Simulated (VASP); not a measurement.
Calculation: rev-vdW-DF2, VASP's PBE PAW potentials (set 64) (plane waves; VASP).

VASP input:

INCAR:
```
SYSTEM = Mg2Sn
PREC = Accurate
ENCUT = 520
EDIFF = 1E-7
NELM = 100
ALGO = Normal
LREAL = .FALSE.
LASPH = .TRUE.
ISMEAR = 1
SIGMA = 0.1
GGA = MK
PARAM1 = 0.1234568
PARAM2 = 0.7114
ZAB_VDW = -1.8867
LUSE_VDW = .TRUE.
AGGAC = 0.0
LMAXMIX = 4
LWAVE = .FALSE.
LCHARG = .FALSE.
ISIF = 2
```

KPOINTS:
```
Automatic mesh
0
Gamma
8 8 8
0 0 0
```

POSCAR:
```
Mg2Sn
1
    0.0000000000     3.3501020258     3.3501020258
    3.3501020258     0.0000000000     3.3501020258
    3.3501020258     3.3501020258     0.0000000000
Mg Sn
2 1
Direct
  0.2500000000   0.2500000000   0.2500000000
  0.7500000000   0.7500000000   0.7500000000
  1.0000000000   0.0000000000   1.0000000000
```

POTCAR, in this order: Mg Sn_d (PBE.64 set). Program: vasp_std.

What VASP printed:

OUTCAR:
```
 ion  position               nearest neighbor table
   1  0.250  0.250  0.250-   3 2.90   3 2.90   3 2.90   3 2.90   2 3.35   2 3.35   2 3.35   2 3.35
                             2 3.35   2 3.35
   2  0.750  0.750  0.750-   3 2.90   3 2.90   3 2.90   3 2.90   1 3.35   1 3.35   1 3.35   1 3.35
                             1 3.35   1 3.35
   3  0.000  0.000  0.000-   2 2.90   2 2.90   2 2.90   1 2.90   2 2.90   1 2.90   1 2.90   1 2.90
  LATTYP: Found a face centered cubic cell.
 ALAT       =     6.7002040516
 Subroutine PRICEL returns:
 Original cell was already a primitive cell.
 Subroutine GETGRP returns: Found 48 space group operations
The static configuration has the point symmetry O_h .
The dynamic configuration has the point symmetry O_h .
 Subroutine INISYM returns: Found 48 space group operations
 Subroutine IBZKPT returns following result:
 Found     29 irreducible k-points:

 Following reciprocal coordinates:
            Coordinates               Weight
  0.000000  0.000000  0.000000      1.000000
  0.125000  0.000000  0.000000      8.000000
  0.250000  0.000000  0.000000      8.000000
  0.375000  0.000000  0.000000      8.000000
  0.500000  0.000000  0.000000      4.000000
  0.125000  0.125000  0.000000      6.000000
  0.250000  0.125000  0.000000     24.000000
  0.375000  0.125000  0.000000     24.000000
  0.500000  0.125000  0.000000     24.000000
 -0.375000  0.125000  0.000000     24.000000
 -0.250000  0.125000  0.000000     24.000000
 -0.125000  0.125000  0.000000     12.000000
  0.250000  0.250000  0.000000      6.000000
  0.375000  0.250000  0.000000     24.000000
  0.500000  0.250000  0.000000     24.000000
 -0.375000  0.250000  0.000000     24.000000
 -0.250000  0.250000  0.000000     12.000000
  0.375000  0.375000  0.000000      6.000000
  0.500000  0.375000  0.000000     24.000000
 -0.375000  0.375000  0.000000     12.000000
  0.500000  0.500000  0.000000      3.000000
  0.375000  0.250000  0.125000     24.000000
  0.500000  0.250000  0.125000     48.000000
 -0.375000  0.250000  0.125000     24.000000
  0.500000  0.375000  0.125000     24.000000
 -0.375000  0.375000  0.125000     48.000000
 -0.250000  0.375000  0.125000     24.000000
 -0.375000  0.500000  0.125000     12.000000
 -0.250000  0.500000  0.250000      6.000000
   k-points           NKPTS =     29   k-points in BZ     NKDIM =     29   number of bands    NBANDS=     13
   number of dos      NEDOS =    301   number of ions     NIONS =      3
   total plane-waves  NPLWV =  46656
   dimension x,y,z NGX =    36 NGY =   36 NGZ =   36
   dimension x,y,z NGXF=    72 NGYF=   72 NGZF=   72
   ions per type =               2   1
   PREC   = accura    normal or accurate (medium, high low for compatibility)
   ISTART =      0    job   : 0-new  1-cont  2-samecut
   ICHARG =      2    charge: 1-file 2-atom 10-const
   ISPIN  =      1    spin polarized calculation?
   LNONCOLLINEAR =      F non collinear calculations
   LSORBIT =      F    spin-orbit coupling
   INIWAV =      1    electr: 0-lowe 1-rand  2-diag
   ENCUT  =  520.0 eV  38.22 Ry    6.18 a.u.   8.81  8.81  8.81*2*pi/ulx,y,z
   NELM   =    100;   NELMIN=  2; NELMDL= -5     # of ELM steps
   EDIFF  = 0.1E-06   stopping-criterion for ELM
   LREAL  =      F    real-space projection
   NLSPLINE    = F    spline interpolate recip. space projectors
   LMAXMIX     =    4 max onsite mixed and CHGCAR
   VOSKOWN=      0    Vosko Wilk Nusair interpolation
   EDIFFG = 0.1E-05   stopping-criterion for IOM
   NSW    =      0    number of steps for IOM
   NBLOCK =      1;   KBLOCK =      1    inner block; outer block
   IBRION =     -1    ionic relax: 0-MD 1-quasi-New 2-CG
   NFREE  =      0    steps in history (QN), initial steepest desc. (CG)
   ISIF   =      2    stress and relaxation
   ISYM   =      2    0-nonsym 1-usesym 2-fastsym
...
```

OSZICAR:
```
       N       E                     dE             d eps       ncg     rms          rms(c)
DAV:   1     0.957514290150E+02    0.95751E+02   -0.84568E+03   754   0.146E+03
DAV:   2     0.485858802041E+01   -0.90893E+02   -0.88859E+02   774   0.314E+02
DAV:   3    -0.228823808733E+01   -0.71468E+01   -0.69413E+01   977   0.843E+01
DAV:   4    -0.247507673016E+01   -0.18684E+00   -0.18681E+00   879   0.150E+01
DAV:   5    -0.248184995146E+01   -0.67732E-02   -0.67731E-02  1092   0.263E+00    0.330E+00
DAV:   6    -0.222353840128E+01    0.25831E+00   -0.30910E-01   894   0.250E+00    0.184E+00
DAV:   7    -0.215972475445E+01    0.63814E-01   -0.24657E-01   919   0.333E+00    0.469E-01
DAV:   8    -0.216177674704E+01   -0.20520E-02   -0.15226E-02   879   0.171E+00    0.175E-01
DAV:   9    -0.216201691518E+01   -0.24017E-03   -0.12650E-03   924   0.496E-01    0.312E-02
DAV:  10    -0.216200671878E+01    0.10196E-04   -0.10491E-04   881   0.703E-02    0.109E-02
DAV:  11    -0.216201184752E+01   -0.51287E-05   -0.21170E-05   814   0.464E-02    0.710E-03
DAV:  12    -0.216201183358E+01    0.13945E-07   -0.64099E-07   944   0.112E-02
   1 F= -.21620118E+01 E0= -.21621926E+01  d E =0.542187E-03
```

File OUTCAR:
```
------------------------ aborting loop because EDIFF is reached ----------------------------------------
  FORCE on cell =-STRESS in cart. coord.  units (eV):
  Direction    XX          YY          ZZ          XY          YZ          ZX
  --------------------------------------------------------------------------------------
  Total        0.6425311      0.6425311      0.6425311      0.0000000      0.0000000     -0.0000000
  in kB       13.6899104     13.6899104     13.6899104      0.0000000      0.0000000     -0.0000000
  external PRESSURE =      13.6899104 kB  Pullay stress =       0.0000000 kB
  volume of cell :       75.20
      direct lattice vectors                 reciprocal lattice vectors
     0.000000000  3.350102026  3.350102026    -0.149249186  0.149249186  0.149249186
     3.350102026  0.000000000  3.350102026     0.149249186 -0.149249186  0.149249186
     3.350102026  3.350102026  0.000000000     0.149249186  0.149249186 -0.149249186
  FREE ENERGIE OF THE ION-ELECTRON SYSTEM (eV)
  ---------------------------------------------------
  free  energy   TOTEN  =        -2.1620118336 eV

  energy  without entropy=       -2.1625540207  energy(sigma->0) =       -2.16219256
```
(Selected blocks of OUTCAR.)

The compound is Mg2Sn in the antifluorite structure. This cell is one point of a volume scan, at 0.97 of the reference volume.
